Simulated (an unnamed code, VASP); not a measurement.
# Cross-check of Mo2CSO (Mo2COS MXene monolayer) between VASP and the unnamed code, part 2 of 2

Aim: how closely do two programs agree when they are given the same cell, functional and k mesh? The cell is taken from a series of runs on this material, whose earlier steps may have relaxed, scaled, displaced or heated it; both programs get it as it stands.

VASP 6.6.1 and the unnamed code.

So far: The structure; VASP: single point, RPBE with D3(BJ); the unnamed code: single point, RPBE with D3(BJ); Comparison.

## (5) VASP: single point, PBE, spin-orbit coupling

Level of this step: PBE, spin-orbit coupling, no spin polarisation; plane waves and PAW (S, Mo_sv, C, O) (VASP).

With cell and atoms fixed, the geometry can't cause a difference; cores, projectors, grids and the points listed under the comparison can.

Contents of INCAR:

```
SYSTEM = Mo2CSO
PREC = Accurate
ENCUT = 520
EDIFF = 1E-06
NELM = 200
ISMEAR = -1
SIGMA = 0.02585
LREAL = .FALSE.
ALGO = Normal
GGA = PE
LNONCOLLINEAR = .TRUE.
MAGMOM = 0 0 0 0 0 0 0 0 0 0 0 0 0 0 0
NBANDS = 56
GGA_COMPAT = .FALSE.
LASPH = .TRUE.
LSORBIT = .TRUE.
LMAXMIX = 4
LORBIT = 11
LWAVE = .FALSE.
LCHARG = .FALSE.
ISIF = 2
LDIPOL = .TRUE.
IDIPOL = 3
DIPOL = 0.5 0.5 0.507
LVHAR = .TRUE.
NELMDL = -8
KPAR = 2
```

Contents of POSCAR:

```
Mo2CSO
1.0
    3.0245511306      0.0000000000      0.0000000000
   -1.5122755653      2.6193381141      0.0000000000
    0.0000000000      0.0000000000     23.0283228773
S Mo C O
1 2 1 1
Direct
    0.3333333333      0.6666666667      0.3908230768
    0.6666666666      0.3333333334      0.4635066887
    0.3333333333      0.6666666667      0.5587225302
    1.0000000000      0.0000000000      0.5114132890
    0.6666666666      0.3333333334      0.6091769232
```

Contents of KPOINTS:

```
Automatic mesh
0
Gamma
12 12 1
0 0 0
```

Potentials, in the order of the species: S, Mo_sv, C and O (PBE family, release 64).

Started as:

```bash
mpirun -np 2 vasp_ncl
```

Numbers of over 12 decimals in the logs are rounded to 6 here.

Output:

```text
[banner, memory and clock lines left out]
running    2 mpi-ranks, on    1 nodes
[...]
LDA part: xc-table for (Slater+PW92), standard interpolation
 POSCAR, INCAR and KPOINTS ok, starting setup
[...]
entering main loop
       N       E                     dE             d eps       ncg     rms          rms(c)
DAV:   1     0.422261759146E+03    0.42226E+03   -0.25149E+04  4376   0.136E+03
DAV:   2    -0.200541817461E+02   -0.44232E+03   -0.43231E+03  4288   0.374E+02
DAV:   3    -0.497192773377E+02   -0.29665E+02   -0.28793E+02  4144   0.893E+01
DAV:   4    -0.507281089921E+02   -0.10088E+01   -0.99486E+00  4320   0.157E+01
[...]
DAV:  28    -0.430467051951E+02   -0.32388E-05   -0.68858E-08  2168   0.119E-03    0.778E-04
DAV:  29    -0.430467067109E+02   -0.15158E-05   -0.10771E-07  2280   0.120E-03    0.672E-04
DAV:  30    -0.430467070079E+02   -0.29696E-06   -0.13094E-08  1912   0.507E-04
   1 F= -.43046707E+02 E0= -.43046276E+02  d E =-.861361E-03  mag=     0.0000     0.0000     0.0000
```

OUTCAR, selected parts (step 5):

```text
  Total        9.7043702      9.7043702      5.3487175      0.0000000      0.0000000      0.0000000
  in kB       85.2242393     85.2242393     46.9726907      0.0000000      0.0000000      0.0000000
  external PRESSURE =      72.4737231 kB  Pullay stress =       0.0000000 kB

 POSITION                                       TOTAL-FORCE (eV/Angst)
 -----------------------------------------------------------------------------------
     -0.00000      1.74623      9.00000        -0.000000      0.000000     -0.915184
      1.51228      0.87311     10.67378         0.000000     -0.000000     -0.836394
     -0.00000      1.74623     12.86644        -0.000000      0.000000      1.564389
      0.00000      0.00000     11.77699        -0.000000      0.000000      0.087025
      1.51228      0.87311     14.02832        -0.000000     -0.000000      0.100164
 -----------------------------------------------------------------------------------
    total drift:                                0.000001     -0.000001     -0.000900

  FREE ENERGIE OF THE ION-ELECTRON SYSTEM (eV)
  ---------------------------------------------------
  free  energy   TOTEN  =       -43.0467070079 eV

  energy  without entropy=      -43.0458456473  energy(sigma->0) =      -43.04627633

 magnetization (x)
# of ion       s       p       d       tot
------------------------------------------
    1        0.000   0.000   0.000   0.000
    2        0.000   0.000   0.000   0.000
    3        0.000   0.000  -0.000   0.000
    4        0.000  -0.000   0.000  -0.000
    5        0.000   0.000   0.000   0.000
--------------------------------------------------
tot          0.000   0.000  -0.000   0.000

 magnetization (y)
# of ion       s       p       d       tot
------------------------------------------
    1        0.000   0.000   0.000   0.000
    2        0.000  -0.000   0.000   0.000
    3        0.000   0.000   0.000   0.000
    4        0.000   0.000   0.000   0.000
    5        0.000  -0.000   0.000  -0.000
--------------------------------------------------
tot          0.000  -0.000   0.000  -0.000

 magnetization (z)
# of ion       s       p       d       tot
------------------------------------------
    1       -0.000   0.000   0.000  -0.000
    2       -0.000  -0.000  -0.000  -0.000
    3       -0.000  -0.000   0.000  -0.000
    4        0.000   0.000   0.000   0.000
    5        0.000   0.000   0.000   0.000
--------------------------------------------------
tot         -0.000  -0.000  -0.000  -0.000

[... 1 part as in an earlier step ...]

[... 2 further parts left out ...]
[key lines of the parts left out:]
E-fermi :  -0.4628
```

## (6) the unnamed code: single point, PBE, spin-orbit coupling

The same cell, functional, mesh and smearing now go to the unnamed code, which takes its cutoff from its data sets.

The cell is taken from a series of runs on this material, whose earlier steps may have relaxed, scaled, displaced or heated it; both programs get it as it stands.

Contents of input.yaml:

```yaml
crystal:
  lattice:
    - [3.0245511306, 0.0, 0.0]
    - [-1.5122755653, 2.6193381141, 0.0]
    - [0.0, 0.0, 23.0283228773]
  atoms:
    - { symbol: S, position: [0.3333333333, 0.6666666667, 0.3908230768] }
    - { symbol: Mo, position: [0.6666666667, 0.3333333333, 0.4635066887] }
    - { symbol: C, position: [0.0, 0.0, 0.511413289] }
    - { symbol: Mo, position: [0.3333333333, 0.6666666667, 0.5587225302] }
    - { symbol: O, position: [0.6666666667, 0.3333333333, 0.6091769232] }
kpoints:
  mp_grid: { grid: [12, 12, 1] }
  band_path: { path: [[0, 0, 0], [0.12, 0, 0]], npoints: 24 }
hamiltonian:
  xc: pbe
  pseudopotentials: { kind: paw_fr }
magnetization:
  noncollinear: true
  spin_orbit: true
scf:
  occupations: { method: fermi_dirac, width: 0.02585 }
  convergence: { dr2_threshold: 1.0e-09 }
efield:
  axis: 3
  dipole_correction: true
  ramp_position: 0.97
  ramp_width: 0.06
  amplitude: 0
output:
  write_potential: true
  write_density: true
  volumetric_format: npy
```

Started as:

```bash
dft run input.yaml --threads 2 --pin off --max-ram 3072MiB --backend cpu --events-out ev --progress --plain --runs-dir out
```

Output:

```text
[...]
non-collinear run that drives no moment, with spin-orbit: no starting moment large enough to seed its density (crystal.atoms[].spin), no starting occupations that ask for one, no magnetisation constraint and no magnetic field, so the semilocal B_xc is pinned to zero
Crystal: 5 atoms, lattice volume = 182.438 Å³
[...]
k-point 1: bands = [... 40 lower, -0.3116, -0.2754, 0.6401, 0.6515, 0.8294, 0.8534, 1.6799, 1.6807, ... 6 higher]
  k-point 2: bands = [... 40 lower, -0.8232, -0.8053, 0.6539, 0.6633, 1.1030, 1.1209, 1.8107, 1.8343, ... 6 higher]
  k-point 18: bands = [... 40 lower, 0.6242, 0.6316, 0.7286, 0.7317, 1.2363, 1.2605, 2.4227, 2.5234, ... 6 higher]
[key lines of the parts left out:]
SCF converged after 12 iterations
Magnetization: |M| = 0.0000 μB,  M = (+0.0000, +0.0000, +0.0000) μB
Free energy (F): -11635.010521 eV
Fermi energy:    1.382207 eV
Dipole field:    D = -0.058457 V/Å  (p = -0.058937 e·Å, saw-weighted, corrected)
Work function:   Φ+ = 6.3856 eV   Φ− = 5.0395 eV
```

The job ended after 2.5 min (2 threads of Arm Neoverse N1, shared host).

## (7) Side by side

What differs besides the data sets and the points named for the pairs above, as far as they apply: spin-orbit coupling enters by fully relativistic files in the unnamed code and inside the spheres in VASP. Total energies have different zeros and are not compared.

Both answers:

```csv
quantity,unnamed code,VASP,difference
"work function, lower of the two faces (eV)",5.04,5.02,+0.02
"work function, higher of the two faces (eV)",6.39,6.41,-0.03
```

Where the cell holds vacuum, a pressure given here is an average over it and none of the material.

## (8) What came out

```json
{
 "difference in work function, lower of the two faces (single point, RPBE with D3(BJ))": "0.027 eV",
 "difference in work function, higher of the two faces (single point, PBE, spin-orbit coupling)": "-0.029 eV"
}
```

The difference in work function, lower of the two faces is 0.027 eV (single point, RPBE with D3(BJ)). How closely two codes agree says nothing of how well the functional describes the real material.

[Lines on the potential files, build, host, timing and source positions are cut from VASP's logs without a mark.]

[Logs are printed without paths, hosts, clocks, repeated set-up lines and the standing remarks that a program may print on its own settings, such as how far it seeks lower states.]

[Hosts, paths, dates, database ids (printed as entryN), source tags and the programs' standing remarks are cut or masked in the printed files.]

[VASP runs that did not converge can be left out without a line of their own.]
